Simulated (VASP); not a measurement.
OSZICAR of a VASP run on C (diamond):

OSZICAR:
```
...
DAV:   4    -0.188138108200E+02   -0.18862E-03   -0.18862E-03  1912   0.474E-01
DAV:   5    -0.188138108996E+02   -0.79574E-07   -0.79574E-07  1416   0.636E-03    0.552E+00
DAV:   6    -0.183429854485E+02    0.47083E+00   -0.36089E-01  1400   0.480E+00    0.331E+00
DAV:   7    -0.181845451086E+02    0.15844E+00   -0.39898E-01  1600   0.515E+00    0.756E-01
DAV:   8    -0.181858149428E+02   -0.12698E-02   -0.18055E-03  1408   0.490E-01    0.465E-02
DAV:   9    -0.181858324754E+02   -0.17533E-04   -0.13156E-04  1952   0.102E-01    0.273E-02
DAV:  10    -0.181858452592E+02   -0.12784E-04   -0.13831E-05  1376   0.434E-02    0.617E-03
DAV:  11    -0.181858451113E+02    0.14798E-06   -0.39371E-08  1952   0.217E-03    0.138E-03
DAV:  12    -0.181858451065E+02    0.47652E-08   -0.11007E-08  1472   0.132E-03
   1 F= -.18185845E+02 E0= -.18185845E+02  d E =-.911171E-54
 Linear response reoptimize wavefunctions
DAV:   1    -0.181858451073E+02   -0.83509E-09   -0.78696E-11   960   0.115E-04
DAV:   2    -0.181858451073E+02   -0.11369E-12   -0.14287E-12   672   0.128E-05
 Linear response G [H, r] |phi>, progress :
  Direction:   1
       N       E                     dE             d eps       ncg     rms
RMM:   1    -0.333010590550E+02   -0.33301E+02   -0.64166E+00  3057   0.557E+01
RMM:   2    -0.324555095982E+02    0.84555E+00   -0.13661E+00  2120   0.115E+01
RMM:   3    -0.324636006884E+02   -0.80911E-02   -0.95310E-03  2212   0.867E-01
RMM:   4    -0.324635820648E+02    0.18624E-04   -0.10289E-04  2285   0.966E-02
RMM:   5    -0.324635843745E+02   -0.23097E-05   -0.15969E-06  2262   0.114E-02
RMM:   6    -0.324635844799E+02   -0.10538E-06   -0.51565E-08  2268   0.152E-03
RMM:   7    -0.324635844782E+02    0.17240E-08   -0.19784E-07  1830   0.224E-04
RMM:   8    -0.324635844920E+02   -0.13819E-07    0.62777E-09  1461   0.511E-05
RMM:   9    -0.324635844919E+02    0.10350E-09   -0.23416E-08  1413   0.377E-05
 Linear response G [H, r] |phi>, progress :
  Direction:   2
       N       E                     dE             d eps       ncg     rms
RMM:   1    -0.362399123407E+02   -0.36240E+02   -0.55871E+01  3019   0.533E+01
RMM:   2    -0.330978113395E+02    0.31421E+01   -0.87711E-01  2123   0.975E+00
RMM:   3    -0.331042149883E+02   -0.64036E-02   -0.62450E-03  2285   0.734E-01
RMM:   4    -0.331042760202E+02   -0.61032E-04   -0.64052E-05  2358   0.816E-02
RMM:   5    -0.331042775765E+02   -0.15563E-05   -0.11989E-06  2331   0.899E-03
RMM:   6    -0.331042776307E+02   -0.54209E-07   -0.25331E-08  2339   0.116E-03
RMM:   7    -0.331042776332E+02   -0.24930E-08   -0.64647E-08  1789   0.160E-04
 Linear response G [H, r] |phi>, progress :
  Direction:   3
       N       E                     dE             d eps       ncg     rms
RMM:   1    -0.257680044066E+02   -0.25768E+02    0.19138E+01  2964   0.520E+01
RMM:   2    -0.223954672541E+02    0.33725E+01   -0.99739E-01  2090   0.103E+01
RMM:   3    -0.224160183913E+02   -0.20551E-01   -0.11172E-03  2177   0.813E-01
RMM:   4    -0.224168715984E+02   -0.85321E-03    0.90027E-04  2269   0.106E-01
RMM:   5    -0.224169607229E+02   -0.89124E-04    0.22876E-04  2207   0.159E-02
RMM:   6    -0.224169795646E+02   -0.18842E-04    0.48934E-05  2121   0.257E-03
RMM:   7    -0.224169835749E+02   -0.40103E-05    0.13586E-06  1656   0.511E-04
RMM:   8    -0.224169845575E+02   -0.98260E-06   -0.90166E-05  1351   0.106E-04
RMM:   9    -0.224169848426E+02   -0.28515E-06    0.21425E-06  1242   0.509E-05
RMM:  10    -0.224169847758E+02    0.66848E-07   -0.25869E-06  1052   0.386E-05
RMM:  11    -0.224169847506E+02    0.25204E-07   -0.27084E-09   841   0.373E-05
RMM:  12    -0.224169847507E+02   -0.15655E-09    0.00000E+00   550   0.372E-05
 Linear response to external field (no local field effect), progress :
  Direction:   1
       N       E                     dE             d eps       ncg     rms          rms(c)
RMM:   1    -0.184531645326E+00   -0.18453E+00   -0.68679E-01  2741   0.286E+00
RMM:   2    -0.188833600128E+00   -0.43020E-02   -0.14993E-03  2101   0.354E-01
RMM:   3    -0.188845922447E+00   -0.12322E-04   -0.10597E-05  2122   0.236E-02
RMM:   4    -0.188846017694E+00   -0.95248E-07   -0.87556E-08  2124   0.251E-03
RMM:   5    -0.188846018358E+00   -0.66395E-09   -0.83732E-10  1748   0.209E-04
 Linear response to external field (no local field effect), progress :
  Direction:   2
       N       E                     dE             d eps       ncg     rms          rms(c)
RMM:   1    -0.182200835699E+00   -0.18220E+00   -0.66165E-01  2733   0.289E+00
RMM:   2    -0.186430667345E+00   -0.42298E-02   -0.14066E-03  2105   0.355E-01
RMM:   3    -0.186441303060E+00   -0.10636E-04   -0.97233E-06  2117   0.227E-02
RMM:   4    -0.186441387205E+00   -0.84145E-07   -0.73543E-08  2137   0.233E-03
RMM:   5    -0.186441387722E+00   -0.51635E-09   -0.70220E-10  1745   0.191E-04
 Linear response to external field (no local field effect), progress :
  Direction:   3
       N       E                     dE             d eps       ncg     rms          rms(c)
RMM:   1    -0.919191757718E-01   -0.91919E-01   -0.33208E-01  2733   0.214E+00
RMM:   2    -0.942223242292E-01   -0.23031E-02   -0.71757E-04  2103   0.249E-01
RMM:   3    -0.942290858933E-01   -0.67617E-05   -0.63293E-06  2122   0.171E-02
RMM:   4    -0.942291558084E-01   -0.69915E-07   -0.58225E-08  2162   0.187E-03
RMM:   5    -0.942291563821E-01   -0.57362E-09   -0.80899E-10  1616   0.171E-04
 Linear response to external field, progress :
  Direction:   1
       N       E                     dE             d eps       ncg     rms          rms(c)
RMM:   1    -0.152898380375E+00   -0.15290E+00   -0.56032E-01  6407   0.263E+00
RMM:   2    -0.156495618835E+00   -0.35972E-02   -0.12032E-03  4918   0.319E-01    0.714E-01
RMM:   3    -0.155987512087E+00    0.50811E-03   -0.75364E-04  4948   0.259E-01    0.425E-01
RMM:   4    -0.164178462050E+00   -0.81909E-02   -0.11293E-03  4882   0.330E-01    0.387E-02
RMM:   5    -0.164939265865E+00   -0.76080E-03   -0.20141E-05  4957   0.426E-02    0.363E-03
RMM:   6    -0.164972571109E+00   -0.33305E-04   -0.21654E-07  5205   0.494E-03    0.189E-03
RMM:   7    -0.164988305748E+00   -0.15735E-04   -0.12259E-07  5091   0.414E-03    0.183E-04
RMM:   8    -0.164989296172E+00   -0.99042E-06   -0.62685E-10  4753   0.271E-04    0.497E-05
RMM:   9    -0.164989249542E+00    0.46630E-07   -0.53909E-11  4190   0.108E-04    0.457E-06
 Linear response to external field, progress :
  Direction:   2
       N       E                     dE             d eps       ncg     rms          rms(c)
RMM:   1    -0.152875185215E+00   -0.15288E+00   -0.56009E-01  6421   0.263E+00
RMM:   2    -0.156495485139E+00   -0.36203E-02   -0.12103E-03  4917   0.319E-01    0.714E-01
RMM:   3    -0.155988518794E+00    0.50697E-03   -0.75402E-04  4948   0.259E-01    0.425E-01
RMM:   4    -0.164178550495E+00   -0.81900E-02   -0.11294E-03  4882   0.330E-01    0.387E-02
RMM:   5    -0.164939126557E+00   -0.76058E-03   -0.20137E-05  4956   0.426E-02    0.363E-03
RMM:   6    -0.164972570994E+00   -0.33444E-04   -0.21610E-07  5200   0.494E-03    0.189E-03
RMM:   7    -0.164988292101E+00   -0.15721E-04   -0.12256E-07  5084   0.414E-03    0.184E-04
RMM:   8    -0.164989285495E+00   -0.99339E-06   -0.63260E-10  4762   0.272E-04    0.497E-05
RMM:   9    -0.164989238610E+00    0.46885E-07   -0.78993E-11  4214   0.109E-04    0.458E-06
 Linear response to external field, progress :
  Direction:   3
       N       E                     dE             d eps       ncg     rms          rms(c)
RMM:   1    -0.152878086522E+00   -0.15288E+00   -0.56012E-01  6420   0.263E+00
RMM:   2    -0.156495488847E+00   -0.36174E-02   -0.12100E-03  4917   0.319E-01    0.714E-01
RMM:   3    -0.155988520657E+00    0.50697E-03   -0.75399E-04  4948   0.259E-01    0.425E-01
RMM:   4    -0.164178559221E+00   -0.81900E-02   -0.11294E-03  4882   0.330E-01    0.387E-02
RMM:   5    -0.164939128045E+00   -0.76057E-03   -0.20138E-05  4956   0.426E-02    0.363E-03
RMM:   6    -0.164972571562E+00   -0.33444E-04   -0.21606E-07  5196   0.494E-03    0.189E-03
RMM:   7    -0.164988293605E+00   -0.15722E-04   -0.12256E-07  5089   0.414E-03    0.184E-04
RMM:   8    -0.164989286383E+00   -0.99278E-06   -0.62904E-10  4759   0.272E-04    0.497E-05
RMM:   9    -0.164989239914E+00    0.46470E-07   -0.70339E-11  4201   0.109E-04    0.458E-06
```

Problem. Which electronic solver shows in the log?

Solution. It is blocked Davidson (ALGO = Normal, or the opening steps of other solvers) for the ground state. The RMM lines all belong to the linear-response part that follows (LEPSILON = .TRUE.), so they are no sign of ALGO = Fast or VeryFast. The INCAR had ALGO = Normal.

Problem. Can the final energy be trusted as converged?

Solution. The calculation finished and met its thresholds. It stopped with EDIFF = 1E-8, NELM = 100 (PBE GGA, plane waves, VASP's PBE PAW potentials (set 64)).

The compound is C in the diamond structure. It was relaxed first.
